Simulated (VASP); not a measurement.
# Re5Pd3 (R-3m) in VASP: relaxation of cell and atoms with r2SCAN

Aim: the relaxation of cell and atoms of Re5Pd3 with r2SCAN.

Everything below comes from runs of VASP 6.6.1. Logs are shortened: lines on timing, memory, paths and dates and some standing lists are left out, and cuts for length are marked.

## (1) The cell of the first run

Symmetry: R-3m, No. 166, trigonal system. Conventional cell: a = 5.501 Å, b = 5.501 Å, c = 13.475 Å, α = 90.00°, β = 90.00°, γ = 120.00°. Re (site symmetry 2/m) has 8 Re at 2.75 Å and 4 Pd at 2.75 Å within 3.6 Å. Within 3.6 Å of Re (site symmetry -3m) lie 6 Re at 2.75 Å and 6 Pd at 2.75 Å. Re (site symmetry -3m) has 6 Re at 2.75 Å and 6 Pd at 2.75 Å within 3.6 Å. Within 3.6 Å of Pd (site symmetry 2/m) lie 8 Re at 2.75 Å and 4 Pd at 2.75 Å.

## (2) Relaxation of cell and atoms, r2SCAN

Contents of POSCAR:

```
Re5Pd3
1.0
    0.0000000000      3.8900000000      3.8900000000
    3.8900000000      0.0000000000      3.8900000000
    3.8900000000      3.8900000000      0.0000000000
Re Pd
5 3
Direct
    0.0000000000      0.0000000000      0.0000000000
    0.0000000000      0.0000000000      0.5000000000
    0.0000000000      0.5000000000      0.0000000000
    0.5000000000      0.0000000000      0.0000000000
    0.5000000000      0.0000000000      0.5000000000
    0.0000000000      0.5000000000      0.5000000000
    0.5000000000      0.5000000000      0.0000000000
    0.5000000000      0.5000000000      0.5000000000
```

Contents of INCAR.step1:

```
SYSTEM = Re5Pd3
PREC = Accurate
ENCUT = 660
ISMEAR = 0
SIGMA = 0.1
LREAL = .False.
LASPH = .True.
NELM = 120
GGA = PE
ALGO = Normal
EDIFF = 1E-5
LWAVE = .True.
LCHARG = .False.
GGA_COMPAT = .False.
IBRION = 2
ISIF = 3
EDIFFG = -0.005
NELMIN = 4
NSW = 100
KPAR = 4
```

Contents of INCAR.step2:

```
SYSTEM = Re5Pd3
PREC = Accurate
ENCUT = 660
EDIFF = 1E-7
ISMEAR = 0
SIGMA = 0.1
LREAL = .False.
LASPH = .True.
NELM = 120
ALGO = Normal
ISIF = 3
LWAVE = .False.
LCHARG = .False.
METAGGA = R2SCAN
LMIXTAU = .True.
IBRION = 2
NSW = 80
EDIFFG = -0.01
ISTART = 1
GGA_COMPAT = .False.
NELMIN = 4
KPAR = 4
```

Contents of KPOINTS:

```
Automatic mesh
0
Gamma
  6 6 6
  0 0 0
```

Potentials or basis: VASP PAW PBE potentials, release 64 (Re, Pd).

On the command line:

```bash
$ cat potpaw_PBE.64/Re/POTCAR potpaw_PBE.64/Pd/POTCAR > POTCAR
$ cp INCAR.step1 INCAR
$ mpirun -np 4 vasp_std > vasp.out
$ cp INCAR.step2 INCAR
$ mpirun -np 4 vasp_std > vasp.out
```

OUTCAR:

```text
SYSTEM = Re5Pd3
   PREC = Accurate
   ENCUT = 660
   EDIFF = 1E-7
   ISMEAR = 0
   LREAL = .False.
   LASPH = .True.
   NELM = 120
   ISIF = 3
   METAGGA = R2SCAN
   IBRION = 2
   NSW = 80
   EDIFFG = -0.01
   ISTART = 1
   NELMIN = 4

 ion  position               nearest neighbor table
   1  0.000  0.000  0.000-   2 2.75   3 2.75   4 2.75   2 2.75   5 2.75   6 2.75   3 2.75   6 2.75
                             7 2.75   4 2.75   5 2.75   7 2.75
   2  0.000  0.000  0.500-   1 2.75   5 2.75   6 2.75   1 2.75   3 2.75   4 2.75   3 2.75   6 2.75
                             8 2.75   4 2.75   5 2.75   8 2.75
   3  0.000  0.500  0.000-   1 2.75   6 2.75   7 2.75   2 2.75   6 2.75   8 2.75   1 2.75   2 2.75
                             4 2.75   4 2.75   7 2.75   8 2.75
   4  0.500  0.000  0.000-   1 2.75   5 2.75   7 2.75   2 2.75   5 2.75   8 2.75   3 2.75   7 2.75
                             8 2.75   1 2.75   2 2.75   3 2.75
   5  0.500  0.000  0.500-   2 2.75   4 2.75   8 2.75   1 2.75   4 2.75   7 2.75   6 2.75   7 2.75
                             8 2.75   1 2.75   2 2.75   6 2.75
   6  0.000  0.500  0.500-   2 2.75   3 2.75   8 2.75   1 2.75   3 2.75   7 2.75   1 2.75   2 2.75
                             5 2.75   5 2.75   7 2.75   8 2.75
   7  0.500  0.500  0.000-   3 2.75   4 2.75   8 2.75   5 2.75   6 2.75   8 2.75   1 2.75   4 2.75
                             5 2.75   1 2.75   3 2.75   6 2.75
   8  0.500  0.500  0.500-   5 2.75   6 2.75   7 2.75   3 2.75   4 2.75   7 2.75   2 2.75   4 2.75
                             5 2.75   2 2.75   3 2.75   6 2.75

  LATTYP: Found a face centered cubic cell.
 ALAT       =     7.7800000000

  Lattice vectors:

 A1 = (   0.0000000000,   3.8900000000,   3.8900000000)
 A2 = (   3.8900000000,   0.0000000000,   3.8900000000)
 A3 = (   3.8900000000,   3.8900000000,   0.0000000000)

Analysis of symmetry for initial positions (statically):
=====================================================================
 Subroutine PRICEL returns:
 Original cell was already a primitive cell.

 Routine SETGRP: Setting up the symmetry group for a
 face centered cubic supercell.

 Subroutine GETGRP returns: Found 12 space group operations
 (whereof  4 operations were pure point group operations)
 out of a pool of 48 trial point group operations.

The static configuration has the point symmetry C_2h.
 The point group associated with its full space group is D_3d.

Analysis of symmetry for dynamics (positions and initial velocities):
=====================================================================
 Subroutine PRICEL returns:
 Original cell was already a primitive cell.

 Routine SETGRP: Setting up the symmetry group for a
 face centered cubic supercell.

 Subroutine GETGRP returns: Found 12 space group operations
 (whereof  4 operations were pure point group operations)
 out of a pool of 48 trial point group operations.

The dynamic configuration has the point symmetry C_2h.
 The point group associated with its full space group is D_3d.

 Subroutine INISYM returns: Found 12 space group operations
 (whereof  4 operations are pure point group operations),
 and found     1 'primitive' translations

----------------------------------------------------------------------------------------

                                     Primitive cell

  volume of cell :     117.7277

  direct lattice vectors                    reciprocal lattice vectors
     0.000000000  3.890000000  3.890000000    -0.128534704  0.128534704  0.128534704
     3.890000000  0.000000000  3.890000000     0.128534704 -0.128534704  0.128534704
     3.890000000  3.890000000  0.000000000     0.128534704  0.128534704 -0.128534704

  length of vectors
     5.501290758  5.501290758  5.501290758     0.222628639  0.222628639  0.222628639

  position of ions in fractional coordinates (direct lattice)
     0.000000000  0.000000000  0.000000000
     0.000000000  0.000000000  0.500000000
     0.000000000  0.500000000  0.000000000
     0.500000000  0.000000000  0.000000000
     0.500000000  0.000000000  0.500000000
     0.000000000  0.500000000  0.500000000
     0.500000000  0.500000000  0.000000000
     0.500000000  0.500000000  0.500000000

  ion indices of the primitive-cell ions
   primitive index   ion index
                 1           1
                 2           2
                 3           3
                 4           4
                 5           5
                 6           6
                 7           7
                 8           8

----------------------------------------------------------------------------------------

 KPOINTS: Automatic mesh

Automatic generation of k-mesh.
 Grid dimensions read from file:
 generate k-points for:    6    6    6

 Generating k-lattice:

  Cartesian coordinates                     Fractional coordinates (reciprocal lattice)
    -0.021422451  0.021422451  0.021422451     0.166666667  0.000000000  0.000000000
     0.021422451 -0.021422451  0.021422451     0.000000000  0.166666667  0.000000000
     0.021422451  0.021422451 -0.021422451     0.000000000  0.000000000  0.166666667

  Length of vectors
     0.037104773  0.037104773  0.037104773

  Shift w.r.t. Gamma in fractional coordinates (k-lattice)
     0.000000000  0.000000000  0.000000000

 Subroutine IBZKPT returns following result:
 ===========================================

 Found     32 irreducible k-points:

 Following reciprocal coordinates:
            Coordinates               Weight
  0.000000  0.000000  0.000000      1.000000
  0.166667  0.000000  0.000000      6.000000
  0.000000  0.166667  0.000000      2.000000
  0.333333  0.000000  0.000000      6.000000
  0.000000  0.333333  0.000000      2.000000
  0.500000  0.000000  0.000000      3.000000
[... 16 lines left out ...]
  0.333333  0.000000  0.500000     12.000000
 -0.333333  0.333333  0.000000      6.000000
 [... further k-points ...]
   k-points           NKPTS =     32   k-points in BZ     NKDIM =     32   number of bands    NBANDS=     39
   number of dos      NEDOS =    301   number of ions     NIONS =      8
   total plane-waves  NPLWV = 110592
   dimension x,y,z NGX =    48 NGY =   48 NGZ =   48
   dimension x,y,z NGXF=    96 NGYF=   96 NGZF=   96
   ions per type =               5   3
   NGX,Y,Z   is equivalent  to a cutoff of  14.51, 14.51, 14.51 a.u.
   NGXF,Y,Z  is equivalent  to a cutoff of  29.01, 29.01, 29.01 a.u.
 SYSTEM =  Re5Pd3
   PREC   = accura    normal or accurate (medium, high low for compatibility)
   ISTART =      1    job   : 0-new  1-cont  2-samecut
   ICHARG =      0    charge: 1-file 2-atom 10-const
   ISPIN  =      1    spin polarized calculation?
   LNONCOLLINEAR =      F non collinear calculations
   LSORBIT =      F    spin-orbit coupling
   LASPH  =      T    aspherical Exc in radial PAW
   ENCUT  =  660.0 eV  48.51 Ry    6.96 a.u.  11.52 11.52 11.52*2*pi/ulx,y,z
   NELM   =    120;   NELMIN=  4; NELMDL=  0     # of ELM steps
   EDIFF  = 0.1E-06   stopping-criterion for ELM
   LREAL  =      F    real-space projection
   EDIFFG = -.1E-01   stopping-criterion for IOM
   NSW    =     80    number of steps for IOM
   IBRION =      2    ionic relax: 0-MD 1-quasi-New 2-CG
   NFREE  =      1    steps in history (QN), initial steepest desc. (CG)
   ISIF   =      3    stress and relaxation
   ISYM   =      2    0-nonsym 1-usesym 2-fastsym
   POTIM  = 0.5000    time-step for ionic-motion
   TEBEG  =    0.0;   TEEND  =   0.0 temperature during run
   PSTRESS=    0.0 pullay stress
   NELECT =      65.0000    total number of electrons
   NUPDOWN=      -1.0000    fix difference up-down
   EMIN   =  10.00;   EMAX   =-10.00  energy-range for DOS
   EFERMI =   0.00;   METHOD = LEGACY
   ISMEAR =     0;   SIGMA  =   0.10  broadening in eV -4-tet -1-fermi 0-gaus
   EFERMI_NEDOS =   21; number of points for ismear=-14 and -15
   IALGO  =     38    algorithm
   IMIX   =      4    mixing-type and parameters
     AMIX     =   0.40;   BMIX     =  1.00
     AMIX_MAG =   1.60;   BMIX_MAG =  1.00
  volume/ion in A,a.u.               =      14.72        99.31
  Fermi-wavevector in a.u.,A,eV,Ry     =   1.343032  2.537962 24.541303  1.803735
  Thomas-Fermi vector in A             =   2.471138
   LORBIT       =      0    0 simple, 1 ext, 2 COOP (PROOUT), +10 PAW based schemes
   METAGGA = R2SCAN    functional components
   LHFCALC =     F    Hartree Fock is set to
   AEXX    =    0.0000 exact exchange contribution
   IVDW    =     0    specifies the selected vdW correction
   LEPSILON=     F    determine dielectric tensor
   LRPA    =     F    only Hartree local field effects (RPA)
 conjugate gradient relaxation of ions
 non-spin polarized calculation
 Gauss-broadening in eV      SIGMA  =   0.10
  energy-cutoff  :      660.00
  volume of cell :      117.73
 maximum number of plane-waves:      4573
 NGX is ok and might be reduce to    48
   NGX = 23   NGY = 23   NGZ = 23

--------------------------------------- Ionic step        1  -------------------------------------------

 number of electron      64.9999999 magnetization

 Free energy of the ion-electron system (eV)
  ---------------------------------------------------
  ext. energy  EPLUGINS =         0.00000000
  ---------------------------------------------------
  free energy    TOTEN  =      -329.72900063 eV

  energy without entropy =     -329.68408372  energy(sigma->0) =     -329.70654218

------------------------ aborting loop because EDIFF is reached ----------------------------------------

  FORCE on cell =-STRESS in cart. coord.  units (eV):
  Direction    XX          YY          ZZ          XY          YZ          ZX
  --------------------------------------------------------------------------------------
  -------------------------------------------------------------------------------------
  Total       -1.7425993     -1.7425993     -1.7425993     -0.8226034     -0.8226034      0.8226034
  in kB      -23.7153377    -23.7153377    -23.7153377    -11.1949535    -11.1949535     11.1949535
  external PRESSURE =     -23.7153377 kB  Pullay stress =       0.0000000 kB
[... 153 lines left out ...]
  energy  without entropy=     -329.6960008728  energy(sigma->0) =     -329.71848383

--------------------------------------- Ionic step        5  -------------------------------------------

 number of electron      65.0000000 magnetization

 Free energy of the ion-electron system (eV)
  ---------------------------------------------------
  ext. energy  EPLUGINS =         0.00000000
  ---------------------------------------------------
  free energy    TOTEN  =      -329.74241066 eV

  energy without entropy =     -329.69746057  energy(sigma->0) =     -329.71993562

 E-fermi :   9.0951     XC(G=0): -14.8233

 val. band max:        9.0939007003   @ k =   0.0000   0.1667   0.0000
 cond. band min:       9.0966360358   @ k =  -0.3333   0.3333   0.0000
 fundamental gap:      0.0027353355
 Fermi energy:         9.0950652705

 k-point     1 :       0.0000    0.0000    0.0000
  band No.  band energies     occupation
      1      -0.8773      2.00000
      2       1.8633      2.00000
      3       1.9189      2.00000
      4       1.9189      2.00000
      5       2.0255      2.00000
      6       2.2472      2.00000
[... 997 lines left out ...]
     38      10.1284      0.00000
     39      10.3046      0.00000

 [... further k-points ...]
[... 5 lines left out ...]
  --------------------------------------------------------------------------------------
  -------------------------------------------------------------------------------------
  Total        0.0036396      0.0036396      0.0036396     -0.0035964     -0.0035964      0.0035964
  in kB        0.0498936      0.0498936      0.0498936     -0.0493019     -0.0493019      0.0493019
  external PRESSURE =       0.0498936 kB  Pullay stress =       0.0000000 kB
[... 23 lines left out ...]
  FREE ENERGIE OF THE ION-ELECTRON SYSTEM (eV)
  ---------------------------------------------------
  free  energy   TOTEN  =      -329.7424106644 eV

  energy  without entropy=     -329.6974605659  energy(sigma->0) =     -329.71993562

 reached required accuracy - stopping structural energy minimisation
```

Run time: 59 min. Hardware: 4 MPI ranks of Intel Xeon Platinum 8259CL at 2.50GHz (Skylake/Cascade Lake), shared host; peak memory 0.51 GiB.

What came out:

```yaml
Free_energy: -329.7424 eV
Relaxed_volume: 14.61 Å³/atom
Relaxed_cell: a = 5.473 Å, b = 5.503 Å, c = 5.473 Å, α = 60.18°, β = 60.00°, γ = 60.18°
Space_group_after_relaxing_to_0.1_Å: R-3m (No. 166)
Energy_gained_by_relaxing: 1.7 meV/atom
Ionic_steps: 5
Pressure_after_relaxing: 0.0 GPa
Band_gap_on_the_k_mesh: zero (an odd number of electrons rules out a gap without spin polarisation)
```

The path:
| step | energy change (eV) | largest force (eV/Å) | pressure (GPa) | volume (Å³) |
| --- | --- | --- | --- | --- |
| 1 | 0.0000 | 0.0000 | -2.37 | 117.73 |
| 2 | 0.0654 | 0.0000 | 8.59 | 114.05 |
| 3 | -0.0115 | 0.0000 | 0.51 | 116.69 |
| 4 | -0.0120 | 0.0000 | -0.42 | 117.04 |
| 5 | -0.0134 | 0.0000 | 0.00 | 116.87 |

Final structure:
```
Re Pd
1.0
     0.00000    3.86991    3.86991
     3.89129   -0.02138    3.89129
     3.86991    3.86991    0.00000
Re Pd
5 3
Cartesian
  0.0000 0.0000 0.0000
  1.9350 1.9350 0.0000
  1.9456 -0.0107 1.9456
  0.0000 1.9350 1.9350
  1.9350 3.8699 1.9350
  3.8806 1.9243 1.9456
  1.9456 1.9243 3.8806
  3.8806 3.8592 3.8806
```

Levels at points of the mesh, in eV from the Fermi level:
| k point | band 29 | band 30 | band 31 | band 32 | band 33 | band 34 | band 35 | band 36 |
| --- | --- | --- | --- | --- | --- | --- | --- | --- |
| (0.00, 0.00, 0.00) | 0.09 | 0.09 | 0.17 | 1.51 | 1.51 | 1.91 | 2.05 | 2.24 |
| (0.50, 0.00, 0.00) | -1.40 | -1.32 | -0.58 | -0.54 | -0.11 | 0.21 | 0.87 | 1.04 |
| (0.00, 0.50, 0.00) | -1.52 | -0.99 | -0.54 | -0.54 | 0.28 | 0.28 | 0.31 | 0.71 |
| (0.50, 0.50, 0.00) | -1.23 | -1.11 | -0.96 | -0.88 | -0.69 | -0.37 | -0.16 | 0.76 |

Caveat: the PAW data sets were made with another functional, which shifts forces and pressure a little; spin-orbit coupling is left out, which moves the levels of the heavy elements.
